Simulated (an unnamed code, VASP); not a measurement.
# BP: VASP beside the unnamed code

Aim: how closely do two programs agree when they are given the same cell, functional and k mesh? The cell is generated by rule, not measured, and may not be a known phase. The cell is taken from a series of runs on this material, whose earlier steps may have relaxed, scaled, displaced or heated it; both programs get it as it stands.

Main program and level: unnamed code; plane waves, with VASP 6.6.1 beside it; PBE.

## (1) Set-up

The structure is hexagonal, space group P6_3/mmc (No. 194). Conventional cell: a = 3.066 Å, b = 3.066 Å, c = 5.079 Å, α = 90.00°, β = 90.00°, γ = 120.00°. Nearest to B lie 6 P at 2.18 Å. P has 6 B at 2.18 Å nearest. Farther neighbours are not listed.

## (2) the unnamed code: relaxation of cell and atoms, PBE, pair 1

The unnamed code runs on its PAW soft_1 files.

The relaxed volume is the usual yardstick between codes: in a stiff, nearly cubic crystal its relative difference is about their pressure difference at one cell divided by the bulk modulus.

input.yaml reads:

```yaml
crystal:
  lattice:
    - [3.0658043939, 0.0, 0.0]
    - [-1.5329021969, 2.6550644881, 0.0]
    - [0.0, 0.0, 5.0785436186]
  atoms:
    - { symbol: B, position: [0.0, 0.0, 0.0] }
    - { symbol: B, position: [0.0, 0.0, 0.5] }
    - { symbol: P, position: [0.3333333333, 0.6666666667, 0.25] }
    - { symbol: P, position: [0.6666666667, 0.3333333333, 0.75] }
kpoints:
  mp_grid: { grid: [15, 15, 8] }
hamiltonian:
  xc: pbe
  pseudopotentials: { kind: paw, paw: { folder: soft_1 } }
scf:
  occupations: { method: methfessel_paxton, width: 0.2 }
output:
  forces: true
  stress: true
  eigenvalues: true
relax:
  adjacent_minimum: "off"
  f_tol: 0.001
  max_steps: 60
  cell: { stress_tol: 0.01 }
```

Started as:

```console
$ dft run input.yaml --threads 4 --pin off --max-ram 10240MiB --backend cpu --events-out ev --progress --plain --runs-dir out
```

Numbers of over 12 decimals in the logs are rounded to 6 here.

Log:

```text
Engine: dft, aarch64-unknown-linux-gnu
Pseudopotentials: kind: paw
Pseudopotential: B, paw, valence charge 3, recommended cutoff 420 eV (normal), soft_1/B.paw
Pseudopotential: P, paw, valence charge 5, recommended cutoff 420 eV (normal), soft_1/P.paw
Functional definition: PBE
  parameter kappa = 0.804
  parameter beta = 0.066725
  exchange = pbe_x(kappa = kappa, mu = beta*pi^2/3)
  correlation = pbe_c(beta = beta)
Crystal: 4 atoms, lattice volume = 41.339 Å³
Basis set: ecut = 420 eV, 785 PW (Γ), exchange–correlation on 48×48×72 points (8 copies of the dense FFT grid, shifted against one another)
Bands: 12, of which v1, the nominal top of the filled ones, is band 8 counted from 1 (7 counted from 0)
Symmetry: 24 space group operations
Space group: P63/mmc (ITA 194), of the structure as read, at distance tolerance 3.5e-5 Å
k-points: 135 of 1800
Non-local potential: B, projectors of the file, l = 0: 2, l = 1: 2, l = 2: 1
Non-local potential: P, projectors of the file, l = 0: 2, l = 1: 2, l = 2: 1
PAW form: soft (Blöchl's): semilocal exchange-correlation on the pseudo side does not see the compensation charge
PAW one-centre angular grid: B, 110 points (default); XC on 64 Gauss nodes
PAW one-centre angular grid: P, 110 points (default); XC on 64 Gauss nodes
Initial density: superposition of atomic densities (chi_scale 0.1, normalization cell, long waves kept (reshape's long-wave potential 0.00 eV rms))
Initial wavefunctions: pseudopotential atomic-orbital guess
Functional: x = pbe(κ = 0.804, μ = 0.219515), c = pbe(β = 0.066725)
SCF iter   1: F=—  HF=-1820.539689 eV  |F-HF|=—  |Δ(HF+E_count)|=         —  Δρ=5.22e-2  dr2=1.42e0  ethr=3.10e-3  ⟨swp⟩=5.3  Hψ=10261  notcnv=0
preconditioner: auto → none  [metal: Δε(μ)=0.013 eV  Ē_g=9.649 eV  σ=0.200 eV  W_gap=0.05  n_scr=2 (ndim 8)  ℏωp=23.1 eV  f_vac=0.000  D(μ)=1.11/eV (n_scr^D=2)  sad-step TF]
SCF iter   2: F=—  HF=-1820.275024 eV  |F-HF|=—  |Δ(HF+E_count)|=   2.65e-1  S|Δr|=    0.00e0  Δρ=3.09e-2  dr2=5.01e-1  ethr=3.10e-3  ⟨swp⟩=1.6  Hψ=2838  notcnv=0  defer=3
SCF iter   3: F=—  HF=-1820.133757 eV  |F-HF|=—  |Δ(HF+E_count)|=   1.41e-1  S|Δr|=    0.00e0  Δρ=1.60e-3  dr2=8.92e-4  ethr=3.10e-3  ⟨swp⟩=2.6  Hψ=3077  notcnv=0  defer=3
SCF iter   4: F=—  HF=-1820.134263 eV  |F-HF|=—  |Δ(HF+E_count)|=   5.07e-4  S|Δr|=    0.00e0  Δρ=2.99e-4  dr2=2.26e-5  ethr=5.58e-6  ⟨swp⟩=2.6  Hψ=2819  notcnv=0  defer=3
SCF iter   5: F=—  HF=-1820.134247 eV  |F-HF|=—  |Δ(HF+E_count)|=   1.67e-5  S|Δr|=    0.00e0  Δρ=3.60e-5  dr2=4.76e-7  ethr=1.41e-7  ⟨swp⟩=2.3  Hψ=2648  notcnv=0  defer=11
SCF iter   6: F=-1820.134247 eV  HF=-1820.134247 eV  |F-HF|=3.45e-9  |Δ(HF+E_count)|=   1.66e-8  S|Δr|=    0.00e0  Δρ=4.48e-6  dr2=4.34e-9  ethr=6.25e-10  ⟨swp⟩=6.4  Hψ=8959  notcnv=0
SCF 1 converged in 6 iterations: F = -1820.134247 eV  dr2 = 4.34e-9
  greatest PAW one-centre occupation: 0.793 electrons in one spin orbital (limit 2), on the P atom at site 3 (counted from 0), in its partial waves of l = 0
relax step   1: F+E_penalty+E_count = -1820.13424672 eV  Δ(F+E_penalty+E_count) = +0.000e0 eV  max|allowed force component| = 2.683e-16 eV/Å  Δτ_max = 0.0000 Å  P = -0.013 GPa  Ω = 41.339 Å³  (6 SCF iters, dr2 threshold 1.00e-7 eV, accepted)
[...]
relax step   2: F+E_penalty+E_count = -1820.13424895 eV  Δ(F+E_penalty+E_count) = -2.233e-6 eV  max|allowed force component| = 4.348e-16 eV/Å  Δτ_max = 0.0000 Å  P = -0.006 GPa  Ω = 41.338 Å³  energy of the carried Pulay correction = -2.635e-7 eV  (3 SCF iters, dr2 threshold 9.98e-9 eV, accepted)
[...]
relax step   3: F+E_penalty+E_count = -1820.13425090 eV  Δ(F+E_penalty+E_count) = -1.947e-6 eV  max|allowed force component| = 3.238e-16 eV/Å  Δτ_max = 0.0000 Å  P = -0.006 GPa  Ω = 41.338 Å³  stress off target by 9.64e-3 GPa  SCF on the basis re-selected at this cell (its energy is not comparable with the rows above)  (4 SCF iters)
basis re-selected at this cell: Δ(F+E_penalty+E_count) = -1.947e-6 eV, ΔP = +0.000 GPa vs the last step (what re-selecting the basis moved, of the pressure what is left beyond the Pulay correction that the steps carried, after the strain that the cell walked since its last selection, with what the two solves' SCF thresholds leave and, on support functions, any second-order correction that the steps lacked; it is no m [...]
SCF converged after 4 iterations
Stability not checked: this state was not tested for a lower state beside it, because cold or Methfessel-Paxton smearing, or corrected tetrahedra, fill the levels in a way that the test cannot read (fill_not_monotonic; see scf.lower_state_search)
Free energy (F): -1820.134251 eV
Harris-Foulkes:  -1820.134251 eV  (|F-HF|=9.09e-13)
Internal energy: -1820.132741 eV  (E = F + TS)
E sigma→0 (E₀):  -1820.133874 eV
Entropy (-TS):   -0.001509 eV (-0.377 meV/atom)
Fermi energy:    11.615618 eV
--- Per-component energies (eV) ---
  E_band       = 77.498324
  E_kinetic    = 233.191629
  E_local      = -41.921976  (includes V_loc(G=0)·N_el)
  E_nonlocal   = 81.957052
  E_hartree    = 12.135540
  E_xc         = -211.802404
  E_vxc        = -200.093993  (∫ρ·V_xc dr)
  E_paw        = -1271.942176  (= ΣΔE_a)
  E_vpaw       = -19.905474  (= ΣTr[D̂ρ^β])
  E_aug_tail   = 0.000007  (compensation charges beyond the density's cutoff)
  E_ewald      = -621.750415
  E_smearing   = -0.001509  (= −TS)
  E_closure    = 0.000000  (closes the sum)
  Σ components = -1820.134251   (vs F -1820.134251, Δ=0.00e0)
--- Forces (eV/Å), atoms counted from 1 ---
  atom   1  B      0.00000000     0.00000000     0.00000000
  atom   2  B      0.00000000    -0.00000000     0.00000000
  atom   3  P     -0.00000000     0.00000000     0.00000000
  atom   4  P      0.00000000    -0.00000000    -0.00000000
  max |Σ_I F_I| component: 1.85e-16 eV/Å
--- Stress (GPa, compression-positive) ---
       -0.009636      -0.000000       0.000000
       -0.000000      -0.009636       0.000000
        0.000000       0.000000       0.001547
  P = ⅓ Tr σ = -0.0059 GPa (-0.059 kbar)
--- Band table (eV; the first three rows and the last of 135) ---
  k-point 0: bands = [... 4 lower, 10.4686, 11.7867, 12.7186, 12.7186, 14.4829, 14.4829, 16.0859, 16.1855]
  k-point 1: bands = [... 4 lower, 10.5350, 11.1251, 12.6245, 12.6245, 14.4786, 14.4786, 16.1061, 16.2326]
  k-point 2: bands = [... 4 lower, 10.7309, 10.7309, 12.3377, 12.3377, 14.5569, 14.5569, 16.1589, 16.2836]
  k-point 134: bands = [... 4 lower, 3.8438, 3.8438, 11.5991, 11.5991, 11.8920, 11.8920, 13.9488, 13.9488]
--- Relaxed structure (2 steps of the walk, 2 accepted, 1 SCFs on fresh bases) ---
  F+E_penalty+E_count = -1820.13425090 eV   max|allowed force component| = 3.238e-16 eV/Å   (the final SCF, on the basis selected at the relaxed cell)
  cell:  # Å, volume = 41.3376 Å³
    - [3.066222, -2.887137468934461e-11, 0]
    - [-1.533111, 2.655426, 0]
    - [0, 0, 5.077007]
  atoms:
    - { symbol: B, position: [0, 0, 0] }
    - { symbol: B, position: [0, 0, 0.500000] }
    - { symbol: P, position: [0.333333, 0.666667, 0.250000] }
    - { symbol: P, position: [0.666667, 0.333333, 0.750000] }
```

It took 3.1 s on 4 threads of Arm Neoverse V1, shared host; peak memory 0.34 GiB.

## (3) VASP: relaxation of cell and atoms, PBE, pair 1

The same cell, functional, mesh and smearing now go to VASP, with its own data sets.

Lines of VASP's logs that name or quote its potential files are left out.

INCAR reads:

```
SYSTEM = BP
PREC = Accurate
ENCUT = 500
EDIFF = 1E-07
NELM = 120
ISMEAR = 1
SIGMA = 0.2
LREAL = .FALSE.
ALGO = Normal
GGA = PE
NBANDS = 14
LORBIT = 11
LWAVE = .FALSE.
LCHARG = .FALSE.
ISIF = 3
IBRION = 2
NSW = 80
EDIFFG = -0.005
LASPH = .TRUE.
GGA_COMPAT = .FALSE.
NELMIN = 4
KPAR = 2
```

POSCAR reads:

```
BP
1.0
    3.0658040000      0.0000000000      0.0000000000
   -1.5329020000      2.6550640000      0.0000000000
    0.0000000000      0.0000000000      5.0785440000
B P
2 2
Direct
    0.0000000000      0.0000000000      0.0000000000
    0.0000000000      0.0000000000      0.5000000000
    0.3333333961      0.6666667922      0.2500000000
    0.6666666039      0.3333332078      0.7500000000
```

KPOINTS reads:

```
Automatic mesh
0
Gamma
15 15 8
0 0 0
```

Potentials, in the order of the species: B and P (PBE family, release 64).

Started as:

```console
$ mpirun -np 2 vasp_std
```

Log:

```text
[banner, memory and clock lines left out]
running    2 mpi-ranks, on    1 nodes
 distrk:  each k-point on    1 cores,    2 groups
 distr:  one band on    1 cores,    1 groups

 POSCAR found type information on POSCAR B P
 POSCAR found :  2 types and       4 ions
 LDA part: xc-table for (Slater+PW92), standard interpolation
 POSCAR, INCAR and KPOINTS ok, starting setup
 FFT: planning ... GRIDC
 FFT: planning ... GRID_SOFT
 FFT: planning ... GRID
 WAVECAR not read
 entering main loop
       N       E                     dE             d eps       ncg     rms          rms(c)
DAV:   1     0.321193150766E+02    0.32119E+02   -0.71559E+03  3780   0.101E+03
DAV:   2    -0.195206989702E+02   -0.51640E+02   -0.47038E+02  5120   0.160E+02
DAV:   3    -0.214616994139E+02   -0.19410E+01   -0.18969E+01  5102   0.292E+01
DAV:   4    -0.214780750849E+02   -0.16376E-01   -0.16355E-01  4508   0.301E+00
DAV:   5    -0.214782693001E+02   -0.19422E-03   -0.19417E-03  5094   0.278E-01    0.847E+00
DAV:   6    -0.211190851373E+02    0.35918E+00   -0.59981E-01  4572   0.461E+00    0.477E+00
DAV:   7    -0.211018132861E+02    0.17272E-01   -0.98679E-02  5152   0.194E+00    0.136E+00
DAV:   8    -0.210988115832E+02    0.30017E-02   -0.97948E-03  4616   0.639E-01    0.239E-01
DAV:   9    -0.210988369142E+02   -0.25331E-04   -0.67633E-04  4734   0.189E-01    0.755E-02
DAV:  10    -0.210988585727E+02   -0.21659E-04   -0.45778E-05  4842   0.534E-02    0.148E-02
DAV:  11    -0.210988596581E+02   -0.10854E-05   -0.39708E-06  4728   0.142E-02    0.275E-03
DAV:  12    -0.210988597854E+02   -0.12728E-06   -0.24904E-07  4498   0.395E-03    0.142E-03
DAV:  13    -0.210988598258E+02   -0.40398E-07   -0.77496E-09  2694   0.714E-04
   1 F= -.21098860E+02 E0= -.21098339E+02  d E =-.210989E+02
 curvature:   0.00 expect dE= 0.000E+00 dE for cont linesearch  0.000E+00
 trial: gam= 0.00000 g(F)=  0.219E-42 g(S)=  0.148E-03 ort = 0.000E+00 (trialstep = 0.100E+01)
 search vector abs. value=  0.148E-03
 bond charge predicted
       N       E                     dE             d eps       ncg     rms          rms(c)
DAV:   1    -0.210989784808E+02   -0.11870E-03   -0.22807E-03  4596   0.343E-01    0.595E-02
DAV:   2    -0.210989186251E+02    0.59856E-04   -0.90722E-05  4458   0.694E-02    0.336E-02
DAV:   3    -0.210989037096E+02    0.14916E-04   -0.28915E-05  4618   0.295E-02    0.744E-03
DAV:   4    -0.210989031270E+02    0.58257E-06   -0.15813E-06  4652   0.934E-03    0.376E-03
DAV:   5    -0.210989033796E+02   -0.25260E-06   -0.39179E-07  4332   0.408E-03    0.276E-03
DAV:   6    -0.210989034998E+02   -0.12023E-06   -0.11364E-08  2286   0.758E-04    0.969E-04
DAV:   7    -0.210989035662E+02   -0.66410E-07   -0.79890E-09  2112   0.552E-04
   2 F= -.21098904E+02 E0= -.21098396E+02  d E =-.437404E-04
 trial-energy change:   -0.000044  1 .order   -0.000042   -0.000148    0.000064
 step:   0.7083(harm=  0.6996)  dis= 0.00000  next Energy=   -21.098913 (dE=-0.530E-04)
 bond charge predicted
       N       E                     dE             d eps       ncg     rms          rms(c)
DAV:   1    -0.210989199287E+02   -0.16429E-04   -0.19389E-04  4566   0.999E-02    0.173E-02
DAV:   2    -0.210989149756E+02    0.49531E-05   -0.77036E-06  4452   0.202E-02    0.979E-03
DAV:   3    -0.210989133026E+02    0.16730E-05   -0.24519E-06  4534   0.859E-03    0.217E-03
DAV:   4    -0.210989129017E+02    0.40086E-06   -0.12221E-07  2956   0.273E-03    0.103E-03
DAV:   5    -0.210989127103E+02    0.19146E-06   -0.34955E-08  2118   0.138E-03    0.733E-04
DAV:   6    -0.210989126844E+02    0.25864E-07   -0.33198E-09  2052   0.482E-04
   3 F= -.21098913E+02 E0= -.21098401E+02  d E =-.528586E-04
 curvature:  -0.35 expect dE=-0.385E-06 dE for cont linesearch -0.669E-08
 trial: gam= 0.01881 g(F)=  0.589E-43 g(S)=  0.110E-05 ort =-0.168E-05 (trialstep = 0.942E+00)
 search vector abs. value=  0.109E-05
 reached required accuracy - stopping structural energy minimisation
```

Parts of OUTCAR (step 3):

```text
ion  position               nearest neighbor table
   1  0.000  0.000  0.000-   4 2.18   3 2.18   4 2.18   3 2.18   4 2.18   3 2.18
   2  0.000  0.000  0.500-   4 2.18   3 2.18   4 2.18   3 2.18   4 2.18   3 2.18
   3  0.333  0.667  0.250-   1 2.18   2 2.18   1 2.18   2 2.18   1 2.18   2 2.18
   4  0.667  0.333  0.750-   1 2.18   2 2.18   1 2.18   2 2.18   1 2.18   2 2.18

  LATTYP: Found a hexagonal cell.
 ALAT       =     3.0658040000
 C/A-ratio  =     1.6565129408

 Subroutine GETGRP returns: Found 24 space group operations
 (whereof 12 operations were pure point group operations)

The static configuration has the point symmetry D_3d.
 The point group associated with its full space group is D_6h.

 Found    135 irreducible k-points:

   k-points           NKPTS =    135   k-points in BZ     NKDIM =    135   number of bands    NBANDS=     14

   dimension x,y,z NGX =    24 NGY =   24 NGZ =   40
   dimension x,y,z NGXF=    48 NGYF=   48 NGZF=   80

   ENCUT  =  500.0 eV  36.75 Ry    6.06 a.u.   5.59  5.59  9.26*2*pi/ulx,y,z

   NELECT =      16.0000    total number of electrons

 k-points in reciprocal lattice and weights: Automatic mesh
   0.00000000  0.00000000  0.00000000       0.001
   0.06666667  0.00000000  0.00000000       0.003
   0.13333333  0.00000000  0.00000000       0.003
   0.20000000  0.00000000  0.00000000       0.003
   0.26666667  0.00000000  0.00000000       0.003
   0.33333333  0.00000000  0.00000000       0.003
   0.40000000  0.00000000  0.00000000       0.003
   0.46666667  0.00000000  0.00000000       0.003
   0.06666667  0.06666667  0.00000000       0.003
[...]
0.33333333  0.26666667  0.50000000       0.007
   0.33333333  0.33333333  0.50000000       0.001

 average (electrostatic) potential at core
       1 -24.1365       2 -24.1365       3 -79.9154       4 -79.9154

 E-fermi :   9.5830

 k-point     1 :       0.0000    0.0000    0.0000
  band No.  band energies     occupation
      1      -7.2927      2.00000
      2      -3.1089      2.00000
      3      -1.0540      2.00000
      4       8.4359      2.00000
      5       8.4359      2.00000
      6       9.7495      0.00402
      7      10.6857     -0.00000
      8      10.6857     -0.00000
      9      12.4596     -0.00000
     10      12.4596     -0.00000
    ...

 k-point     2 :       0.0667    0.0000    0.0000
  band No.  band energies     occupation
      1      -7.2092      2.00000
      2      -3.0279      2.00000
      3      -0.9766      2.00000
      4       7.7330      2.00000
      5       8.1114      2.00000
      6       9.7813     -0.04845
      7      10.2662     -0.00002
      8      10.9409     -0.00000
      9      12.0868     -0.00000
     10      12.3072     -0.00000
    ...

 k-point     3 :       0.1333    0.0000    0.0000
  band No.  band energies     occupation
    ...
      2      -2.7872      2.00000
      3      -0.7447      2.00000
      4       6.2348      2.00000
      5       7.4651      2.00000
      6       9.2619      2.04564
      7       9.7891     -0.05603
      8      11.2220     -0.00000
      9      11.2835     -0.00000
     10      11.9239     -0.00000
     11      13.9075      0.00000
    ...

  Total        0.0054305      0.0054305     -0.0056941      0.0000000      0.0000000     -0.0000000
  in kB        0.2108102      0.2108102     -0.2210424      0.0000000      0.0000000     -0.0000000
  external PRESSURE =       0.0668593 kB  Pullay stress =       0.0000000 kB

  energy-cutoff  :      500.00
  volume of cell :       41.27
      direct lattice vectors                 reciprocal lattice vectors
     3.064375187  0.000000000  0.000000000     0.326330798  0.188407184  0.000000000
    -1.532187593  2.653826611  0.000000000    -0.000000000  0.376814369  0.000000000
     0.000000000  0.000000000  5.075092908     0.000000000  0.000000000  0.197040728

 POSITION                                       TOTAL-FORCE (eV/Angst)
 -----------------------------------------------------------------------------------
      0.00000      0.00000      0.00000        -0.000000      0.000000     -0.000000
      0.00000      0.00000      2.53755        -0.000000      0.000000     -0.000000
      0.00000      1.76922      1.26877         0.000000      0.000000      0.000000
      1.53219      0.88461      3.80632        -0.000000     -0.000000      0.000000
 -----------------------------------------------------------------------------------
    total drift:                               -0.000000     -0.000000      0.000000

  FREE ENERGIE OF THE ION-ELECTRON SYSTEM (eV)
  ---------------------------------------------------
  free  energy   TOTEN  =       -21.0989126844 eV

  energy  without entropy=      -21.0973779187  energy(sigma->0) =      -21.09840110

 reached required accuracy - stopping structural energy minimisation

 total charge
# of ion       s       p       d       tot
------------------------------------------
    1        0.697   1.008   0.000   1.705
    2        0.697   1.008   0.000   1.705
    3        1.060   1.368   0.000   2.428
    4        1.060   1.368   0.000   2.428
--------------------------------------------------
tot          3.514   4.752   0.000   8.265

[... 3 further parts left out ...]
```

## (4) Differences

Known differences besides the potentials themselves: the cutoff is 420 eV in the unnamed code and 500 eV in VASP; the unnamed code adds a Pulay correction to the stress that steers its cell, VASP none. Total energies have different zeros and are not compared.

Both answers:

```tsv
quantity	unnamed code	VASP	difference
volume (Å³)	41.34	41.27	+0.16 %
edge a after relaxation, in the typed setting (Å)	3.066	3.064	+0.06 %
edge c after relaxation, in the typed setting (Å)	5.077	5.075	+0.04 %
```

(Continued in part 2 of 2.)

[Lines on the potential files, build, host, timing and source positions are cut from VASP's logs without a mark.]

[Logs are printed without paths, hosts, clocks, repeated set-up lines and the standing remarks that a program may print on its own settings, such as how far it seeks lower states.]

[Hosts, paths, dates, database ids (printed as entryN), source tags and the programs' standing remarks are cut or masked in the printed files.]

[VASP runs that did not converge can be left out without a line of their own.]
